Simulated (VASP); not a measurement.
Method: vdW-DF-cx, VASP's PBE PAW potentials (set 64) (plane waves; VASP).

A VASP calculation is set up with these files.

POSCAR:
```
Tl
5.5677860
  0.3096679946  -0.5363607185   0.0000000000
  0.3096679946   0.5363607185   0.0000000000
  0.0000000000   0.0000000000   1.0000000363
Tl
2
Direct
  0.3333330000   0.6666670000   0.2500000000
  0.6666670000   0.3333330000   0.7500000000
```

File KPOINTS:
```
k-points along high-symmetry lines
10
Line-mode
Reciprocal
  0.000000   0.000000   0.000000 ! GAMMA
 -0.000000   0.500000   0.000000 ! M

 -0.000000   0.500000   0.000000 ! M
 -0.333333   0.666667   0.000000 ! K

 -0.333333   0.666667   0.000000 ! K
  0.000000   0.000000   0.000000 ! GAMMA

  0.000000   0.000000   0.000000 ! GAMMA
  0.000000   0.000000   0.500000 ! A

  0.000000   0.000000   0.500000 ! A
 -0.000000   0.500000   0.500000 ! L

 -0.000000   0.500000   0.500000 ! L
 -0.333333   0.666667   0.500000 ! H

 -0.333333   0.666667   0.500000 ! H
  0.000000   0.000000   0.500000 ! A

 -0.000000   0.500000   0.500000 ! L
 -0.000000   0.500000   0.000000 ! M

 -0.333333   0.666667   0.500000 ! H
 -0.333333   0.666667   0.000000 ! K
```

### INCAR
```
AGGAC  =  0.0
ALGO  =  Normal
EDIFF  =  1E-7
ENCUT  =  520
GGA  =  CX
ICHARG  =  11
ISMEAR  =  0
LASPH  =  .TRUE.
LCHARG  =  .FALSE.
LMAXMIX  =  4
LORBIT  =  11
LREAL  =  .FALSE.
LUSE_VDW  =  .TRUE.
LWAVE  =  .FALSE.
NELM  =  100
PREC  =  Accurate
SIGMA  =  0.05
SYSTEM  =  Tl
```

POTCAR, in this order: Tl_d (PBE.64 set). Program: vasp_std. Read from the step before: CHGCAR.

What VASP printed:

OUTCAR:
```
 ion  position               nearest neighbor table
   1  0.333  0.667  0.250-   2 3.42   2 3.42   2 3.42   2 3.42   2 3.42   2 3.42
   2  0.667  0.333  0.750-   1 3.42   1 3.42   1 3.42   1 3.42   1 3.42   1 3.42
  LATTYP: Found a hexagonal cell.
 ALAT       =     3.4483303386
 C/A-ratio  =     1.6146324903
 Subroutine PRICEL returns:
 Original cell was already a primitive cell.
 Subroutine GETGRP returns: Found 24 space group operations
The static configuration has the point symmetry D_3d.
 The point group associated with its full space group is D_6h.
The dynamic configuration has the point symmetry D_3d.
 Subroutine INISYM returns: Found 24 space group operations
   k-points           NKPTS =     90   k-points in BZ     NKDIM =     90   number of bands    NBANDS=     17
   number of dos      NEDOS =    301   number of ions     NIONS =      2
   total plane-waves  NPLWV =  32928
   dimension x,y,z NGX =    28 NGY =   28 NGZ =   42
   dimension x,y,z NGXF=    56 NGYF=   56 NGZF=   84
   ions per type =               2
   PREC   = accura    normal or accurate (medium, high low for compatibility)
   ISTART =      0    job   : 0-new  1-cont  2-samecut
   ICHARG =     11    charge: 1-file 2-atom 10-const
   ISPIN  =      1    spin polarized calculation?
   LNONCOLLINEAR =      F non collinear calculations
   LSORBIT =      F    spin-orbit coupling
   INIWAV =      1    electr: 0-lowe 1-rand  2-diag
   ENCUT  =  520.0 eV  38.22 Ry    6.18 a.u.   6.41  6.41 10.35*2*pi/ulx,y,z
   NELM   =    100;   NELMIN=  2; NELMDL= -5     # of ELM steps
   EDIFF  = 0.1E-06   stopping-criterion for ELM
   LREAL  =      F    real-space projection
   NLSPLINE    = F    spline interpolate recip. space projectors
   LMAXMIX     =    4 max onsite mixed and CHGCAR
   VOSKOWN=      0    Vosko Wilk Nusair interpolation
   EDIFFG = 0.1E-05   stopping-criterion for IOM
   NSW    =      0    number of steps for IOM
   NBLOCK =      1;   KBLOCK =      1    inner block; outer block
   IBRION =     -1    ionic relax: 0-MD 1-quasi-New 2-CG
   NFREE  =      0    steps in history (QN), initial steepest desc. (CG)
   ISIF   =      2    stress and relaxation
   ISYM   =      2    0-nonsym 1-usesym 2-fastsym
...
```

OSZICAR:
```
       N       E                     dE             d eps       ncg     rms          rms(c)
DAV:   1     0.131524515462E+03    0.13152E+03   -0.14470E+04  3068   0.144E+03
DAV:   2     0.288992733891E+01   -0.12863E+03   -0.12700E+03  3221   0.294E+02
DAV:   3     0.842658740169E+00   -0.20473E+01   -0.20195E+01  3647   0.327E+01
DAV:   4     0.829750069539E+00   -0.12909E-01   -0.12904E-01  3470   0.252E+00
DAV:   5     0.829613592280E+00   -0.13648E-03   -0.13648E-03  3716   0.273E-01
DAV:   6     0.829611359114E+00   -0.22332E-05   -0.22332E-05  3495   0.331E-02
DAV:   7     0.829611309028E+00   -0.50086E-07   -0.49804E-07  3601   0.494E-03
   1 F= 0.82961131E+00 E0= 0.83005819E+00  d E =-.893770E-03
```

OUTCAR:
```
 val. band max:        5.8140895956   @ k =  -0.3333   0.6667   0.3333

 cond. band min:       5.8288585297   @ k =  -0.1852   0.3704   0.0000



 k-point     1 :       0.0000    0.0000    0.0000
  band No.  band energies     occupation
      1      -5.3631      2.00000
      2      -5.1428      2.00000
      3      -5.1157      2.00000
      4      -5.1157      2.00000
      5      -5.0641      2.00000
      6      -5.0641      2.00000
      7      -4.9841      2.00000
      8      -4.9841      2.00000
      9      -4.6600      2.00000
     10      -4.6600      2.00000
     11      -3.6589      2.00000
     12       1.1427      2.00000
     13       3.5342      2.00000
     14      14.4214      0.00000
     15      14.4214      0.00000
     16      16.4666      0.00000
     17      16.4711      0.00000

 k-point     2 :       0.0000    0.0556    0.0000
  band No.  band energies     occupation
      1      -5.3514      2.00000
      2      -5.1565      2.00000
      3      -5.1021      2.00000
      4      -5.0991      2.00000
      5      -5.0653      2.00000
      6      -5.0513      2.00000
      7      -4.9920      2.00000
      8      -4.9902      2.00000
      9      -4.6734      2.00000
     10      -4.6576      2.00000
     11      -3.6005      2.00000
     12       1.1798      2.00000
     13       3.6108      2.00000
     14      13.6611      0.00000
     15      14.1175      0.00000
     16      15.7931      0.00000
     17      16.6538      0.00000

 k-point     3 :       0.0000    0.1111    0.0000
  band No.  band energies     occupation
      1      -5.3250      2.00000
      2      -5.1751      2.00000
      3      -5.0794      2.00000
      4      -5.0627      2.00000
      5      -5.0563      2.00000
      6      -5.0157      2.00000
      7      -5.0144      2.00000
      8      -5.0074      2.00000
      9      -4.7099      2.00000
     10      -4.6511      2.00000
     11      -3.4230      2.00000
     12       1.2921      2.00000
...
```

The density is held fixed in this step, so its total energy and stress have no physical meaning. Unless said otherwise, spin-orbit coupling is left out, though it shifts the bands of the heavy elements here.

The crystal is Tl in the hcp structure, a metal: the printed valence band maximum and conduction band minimum are only the sampled levels on either side of the Fermi level, not the edges of a gap. It was relaxed first.
